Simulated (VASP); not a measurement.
Level of theory: PBE GGA with D3 dispersion (Becke-Johnson damping), VASP's PBE PAW potentials (set 64) (plane waves; VASP 6.6.1).

VASP ran on this input.

File KPOINTS:
```
k-points along high-symmetry lines
15
Line-mode
Reciprocal
  0.000000   0.000000   0.000000 ! GAMMA
  0.500000   0.000000   0.500000 ! X

  0.500000   0.000000   0.500000 ! X
  0.625000   0.250000   0.625000 ! U

  0.375000   0.375000   0.750000 ! K
  0.000000   0.000000   0.000000 ! GAMMA

  0.000000   0.000000   0.000000 ! GAMMA
  0.500000   0.500000   0.500000 ! L

  0.500000   0.500000   0.500000 ! L
  0.500000   0.250000   0.750000 ! W

  0.500000   0.250000   0.750000 ! W
  0.500000   0.000000   0.500000 ! X
```

INCAR:
```
# general
SYSTEM   =  NiSi2
PREC     =  Accurate
ENCUT    =  520   # plane-wave cut-off (eV)
LREAL    =  F
LASPH    =  T
ICHARG   =  11   # fixed density

# electronic loop
EDIFF    =  1E-7
NELM     =  100   # most electronic steps
ALGO     =  Normal   # blocked Davidson
LMAXMIX  =  4

# smearing
ISMEAR   =  0
SIGMA    =  0.05

# functional
GGA      =  PE   # PBE
IVDW     =  12   # D3, Becke-Johnson

# output
LWAVE    =  F
LCHARG   =  F
LORBIT   =  11
```

**POSCAR**
```
NiSi2
1
    0.0000000000     2.6935507401     2.6935507401
    2.6935507401     0.0000000000     2.6935507401
    2.6935507401     2.6935507401     0.0000000000
Si Ni
2 1
Direct
  0.2500000000   0.2500000000   0.2500000000
  0.7500000000   0.7500000000   0.7500000000
  0.0000000000   0.0000000000   0.0000000000
```

POTCAR, in this order: Si Ni (PBE.64 set). Program: vasp_std. Read from the step before: CHGCAR.

Output

File OUTCAR:
```
 ion  position               nearest neighbor table
   1  0.250  0.250  0.250-   3 2.33   3 2.33   3 2.33   3 2.33   2 2.69   2 2.69   2 2.69   2 2.69
                             2 2.69   2 2.69
   2  0.750  0.750  0.750-   3 2.33   3 2.33   3 2.33   3 2.33   1 2.69   1 2.69   1 2.69   1 2.69
                             1 2.69   1 2.69
   3  0.000  0.000  0.000-   2 2.33   2 2.33   2 2.33   1 2.33   1 2.33   1 2.33   2 2.33   1 2.33
  LATTYP: Found a face centered cubic cell.
 ALAT       =     5.3871014802
 Subroutine PRICEL returns:
 Original cell was already a primitive cell.
 Subroutine GETGRP returns: Found 48 space group operations
The static configuration has the point symmetry O_h .
The dynamic configuration has the point symmetry O_h .
 Subroutine INISYM returns: Found 48 space group operations
   k-points           NKPTS =     90   k-points in BZ     NKDIM =     90   number of bands    NBANDS=     13
   number of dos      NEDOS =    301   number of ions     NIONS =      3
   total plane-waves  NPLWV =  21952
   dimension x,y,z NGX =    28 NGY =   28 NGZ =   28
   dimension x,y,z NGXF=    56 NGYF=   56 NGZF=   56
   ions per type =               2   1
   PREC   = accura    normal or accurate (medium, high low for compatibility)
   ISTART =      0    job   : 0-new  1-cont  2-samecut
   ICHARG =     11    charge: 1-file 2-atom 10-const
   ISPIN  =      1    spin polarized calculation?
   LNONCOLLINEAR =      F non collinear calculations
...
```

File OSZICAR:
```
       N       E                     dE             d eps       ncg     rms          rms(c)
DAV:   1     0.705587211706E+02    0.70559E+02   -0.81473E+03  2356   0.143E+03
DAV:   2    -0.125754680310E+02   -0.83134E+02   -0.78697E+02  2420   0.253E+02
DAV:   3    -0.162681695695E+02   -0.36927E+01   -0.35546E+01  3058   0.587E+01
DAV:   4    -0.163352445656E+02   -0.67075E-01   -0.66884E-01  2765   0.695E+00
DAV:   5    -0.163369962727E+02   -0.17517E-02   -0.17509E-02  3113   0.118E+00
DAV:   6    -0.163370679592E+02   -0.71686E-04   -0.71686E-04  3282   0.203E-01
DAV:   7    -0.163370689517E+02   -0.99256E-06   -0.99137E-06  3173   0.211E-02
DAV:   8    -0.163370689826E+02   -0.30904E-07   -0.31773E-07  2385   0.294E-03
   1 F= -.17686781E+02 E0= -.17685804E+02  d E =-.195308E-02
```

### OUTCAR
```
 val. band max:       10.7284358524   @ k =   0.1071   0.0000   0.1071

 cond. band min:      10.7464295328   @ k =   0.2143   0.2143   0.2143



 k-point     1 :       0.0000    0.0000    0.0000
  band No.  band energies     occupation
      1      -3.3434      2.00000
      2       5.3323      2.00000
      3       5.3323      2.00000
      4       5.3323      2.00000
      5       7.0320      2.00000
      6       7.0320      2.00000
      7      10.3914      2.00000
      8      12.3171      0.00000
      9      12.3171      0.00000
     10      12.3171      0.00000
     11      12.8757      0.00000
     12      12.8757      0.00000
     13      12.8757      0.00000

 k-point     2 :       0.0357    0.0000    0.0357
  band No.  band energies     occupation
      1      -3.3180      2.00000
      2       5.2931      2.00000
      3       5.3346      2.00000
      4       5.3346      2.00000
      5       7.0166      2.00000
      6       7.0370      2.00000
      7      10.3775      2.00000
      8      11.8879      0.00000
      9      11.8879      0.00000
     10      12.4110      0.00000
     11      12.7726      0.00000
     12      13.3397      0.00000
     13      13.3397      0.00000

 k-point     3 :       0.0714    0.0000    0.0714
  band No.  band energies     occupation
      1      -3.2417      2.00000
      2       5.1810      2.00000
      3       5.3418      2.00000
      4       5.3418      2.00000
      5       6.9698      2.00000
      6       7.0516      2.00000
      7      10.3439      2.00000
      8      11.2987      0.00000
      9      11.2987      0.00000
     10      12.4532      0.00000
     11      12.6789      0.00000
     12      14.0295      0.00000
     13      14.0299      0.00000

 k-point     4 :       0.1071    0.0000    0.1071
  band No.  band energies     occupation
      1      -3.1148      2.00000
      2       5.0108      2.00000
      3       5.3545      2.00000
      4       5.3545      2.00000
...
```

The density is held fixed in this step, so its total energy and stress have no physical meaning. The result is a metal: the number of filled bands changes along the path. The printed band edges are only the nearest sampled levels below and above the Fermi level, and the small difference between them is no band gap.

The compound is NiSi2 in the fluorite structure. It was relaxed first. The run is not spin-polarised, so no magnetic state was tried.
